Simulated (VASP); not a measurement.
Computed with LDA (Ceperley-Alder, Perdew-Zunger), VASP's LDA PAW potentials (set 64) (plane waves; VASP 6.6.1).

A VASP calculation is set up with these files.

INCAR:
```
SIGMA = 0.05   ! width (eV)
SYSTEM = InP
ISIF = 3
LREAL = .False.   ! projection in real space or not
ISMEAR = 0
LCHARG = .False.
ENCUT = 500   ! plane-wave cut-off (eV)
LASPH = .True.   ! aspherical one-centre terms
EDIFF = 1E-6   ! SCF stop (eV)
LWAVE = .False.
LMAXMIX = 4   ! l cut-off of mixed one-centre charges
NELM = 100   ! most electronic steps
ALGO = Normal
EDIFFG = -0.01   ! ionic stop
LATTICE_CONSTRAINTS = .FALSE. .FALSE. .TRUE.
NSW = 30
PREC = Accurate
IBRION = 2   ! conjugate gradients
```

KPOINTS:
```
Regular mesh
0
Gamma
4 6 6
```

### POSCAR
```
InP
1
    5.7548051155     0.0000000000     0.0000000000
    0.0000000000     4.1255085331     0.0000000000
    0.0000000000     0.0000000000     4.1434994809
In P
2 2
Direct
  0.0003753647   1.0000000000   0.0000000000
  0.5003753647   0.5000000000   0.5000000000
  0.2496246353   1.0000000000   0.5000000000
  0.7496246353   0.5000000000   0.0000000000
```

POTCAR, in this order: In_d P (LDA.64 set). Program: vasp_std.

Output

File OUTCAR:
```
 ion  position               nearest neighbor table
   1  0.000  0.000  0.000-   4 2.52   4 2.52   3 2.52   3 2.52
   2  0.500  0.500  0.500-   3 2.52   3 2.52   4 2.52   4 2.52
   3  0.250  0.000  0.500-   2 2.52   2 2.52   1 2.52   1 2.52
   4  0.750  0.500  0.000-   1 2.52   1 2.52   2 2.52   2 2.52
  LATTYP: Found a simple orthorhombic cell.
 ALAT       =     4.1255085331
 B/A-ratio  =     1.0043609043
 C/A-ratio  =     1.3949323021
 Subroutine PRICEL returns following result:
  LATTYP: Found a body centered orthorhombic cell.
 ALAT       =     4.1255085331
 B/A-ratio  =     1.0043609043
 C/A-ratio  =     1.3949323021
 Subroutine GETGRP returns: Found  4 space group operations
The static configuration has the point symmetry C_2v.
The dynamic configuration has the point symmetry C_2v.
 Subroutine INISYM returns: Found  4 space group operations
 Subroutine IBZKPT returns following result:
 Found     48 irreducible k-points:

 Following reciprocal coordinates:
            Coordinates               Weight
  0.000000  0.000000  0.000000      1.000000
  0.250000  0.000000  0.000000      2.000000
  0.500000  0.000000  0.000000      1.000000
  0.000000  0.166667  0.000000      2.000000
  0.250000  0.166667  0.000000      4.000000
  0.500000  0.166667  0.000000      2.000000
  0.000000  0.333333  0.000000      2.000000
  0.250000  0.333333  0.000000      4.000000
  0.500000  0.333333  0.000000      2.000000
  0.000000  0.500000  0.000000      1.000000
  0.250000  0.500000  0.000000      2.000000
  0.500000  0.500000  0.000000      1.000000
  0.000000  0.000000  0.166667      2.000000
  0.250000  0.000000  0.166667      4.000000
  0.500000  0.000000  0.166667      2.000000
  0.000000  0.166667  0.166667      4.000000
  0.250000  0.166667  0.166667      8.000000
...
```

**OSZICAR**
```
       N       E                     dE             d eps       ncg     rms          rms(c)
DAV:   1     0.298266529326E+03    0.29827E+03   -0.16558E+04  2112   0.182E+03
DAV:   2     0.112094879503E+02   -0.28706E+03   -0.28260E+03  2154   0.426E+02
DAV:   3    -0.189618153993E+02   -0.30171E+02   -0.29635E+02  2630   0.153E+02
DAV:   4    -0.201686530280E+02   -0.12068E+01   -0.12048E+01  2582   0.324E+01
DAV:   5    -0.202319564326E+02   -0.63303E-01   -0.63297E-01  3326   0.655E+00    0.863E+00
DAV:   6    -0.194268684423E+02    0.80509E+00   -0.17620E+00  2886   0.188E+01    0.495E+00
DAV:   7    -0.193487909629E+02    0.78077E-01   -0.62950E-01  3318   0.513E+00    0.162E+00
DAV:   8    -0.193367767078E+02    0.12014E-01   -0.80872E-02  3228   0.342E+00    0.701E-01
DAV:   9    -0.193359220103E+02    0.85470E-03   -0.14726E-02  2898   0.195E+00    0.238E-01
DAV:  10    -0.193354769789E+02    0.44503E-03   -0.17851E-03  3330   0.627E-01    0.112E-01
DAV:  11    -0.193354872525E+02   -0.10274E-04   -0.39885E-04  3252   0.179E-01    0.120E-01
DAV:  12    -0.193354841018E+02    0.31506E-05   -0.59298E-05  2732   0.543E-02    0.271E-02
DAV:  13    -0.193354833270E+02    0.77489E-06   -0.44347E-06  2082   0.217E-02
   1 F= -.19335483E+02 E0= -.19335483E+02  d E =-.193355E+02
```

OUTCAR:
```
------------------------ aborting loop because EDIFF is reached ----------------------------------------
  FORCE on cell =-STRESS in cart. coord.  units (eV):
  Direction    XX          YY          ZZ          XY          YZ          ZX
  --------------------------------------------------------------------------------------
  Total        0.4944471      0.2662772      0.0172334      0.0000000      0.0000000      0.0000000
  in kB        8.0529504      4.3367980      0.2806758      0.0000000      0.0000000      0.0000000
  external PRESSURE =       4.2234747 kB  Pullay stress =       0.0000000 kB
  volume of cell :       98.37
      direct lattice vectors                 reciprocal lattice vectors
     5.754805115  0.000000000  0.000000000     0.173767831  0.000000000  0.000000000
     0.000000000  4.125508533  0.000000000     0.000000000  0.242394360  0.000000000
     0.000000000  0.000000000  4.143499481     0.000000000  0.000000000  0.241341891
  FREE ENERGIE OF THE ION-ELECTRON SYSTEM (eV)
  ---------------------------------------------------
  free  energy   TOTEN  =       -19.3354833270 eV

  energy  without entropy=      -19.3354833270  energy(sigma->0) =      -19.33548333

 reached required accuracy - stopping structural energy minimisation
```
(Selected blocks of OUTCAR.)

The compound is InP in the zinc blende structure. This cell stands for a (110) film, as strained bulk without vacuum: a and b lie in the plane and are held, and only c, along the normal, may relax. The in-plane strain is nominally -1 % along a and 0 % along b, counted from a parent cell whose a and b were not exactly in the cubic ratio.
